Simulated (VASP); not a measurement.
A cell of LiI (rock salt) near equilibrium:

```yaml
crystal:
  lattice:
    - [0.00000, 2.95138, 2.95138]
    - [2.95138, 0.00000, 2.95138]
    - [2.95138, 2.95138, 0.00000]
  atoms:
    - { symbol: Li, position: [0.00000, 0.00000, 0.00000] }
    - { symbol: I, position: [0.50000, 0.50000, 0.50000] }
```

These are PBEsol GGA, VASP's PBE PAW potentials (set 64) (plane waves; VASP 6.6.1) values and carry that method's errors.

Unless said otherwise, spin-orbit coupling is left out, though it shifts the bands of the heavy elements here.

```csv
run,ΔE (meV/atom),σxx,σyy,σzz,"largest shear component, with its sign (GPa)",largest force (eV/Å),gap (eV)
as it is,0.0,-0.02,-0.02,-0.02,0.00,0.000,4.32
after one change,0.7,-0.54,-0.54,-0.27,0.00,0.000,4.26
```
Stress is in GPa, positive when the cell is compressed; gaps are those on the k-mesh, and 0.00 means metallic.

Name the change that produced these shifts.
A) uniaxial strain of -3.0 % along z
B) biaxial strain of +1.0 % in the xy plane
C) isotropic strain of +2.0 %
D) atom 2 (I) moved by -0.200 Å along z

B, biaxial strain of +1.0 % in the xy plane

The compound is LiI in the rock salt structure.
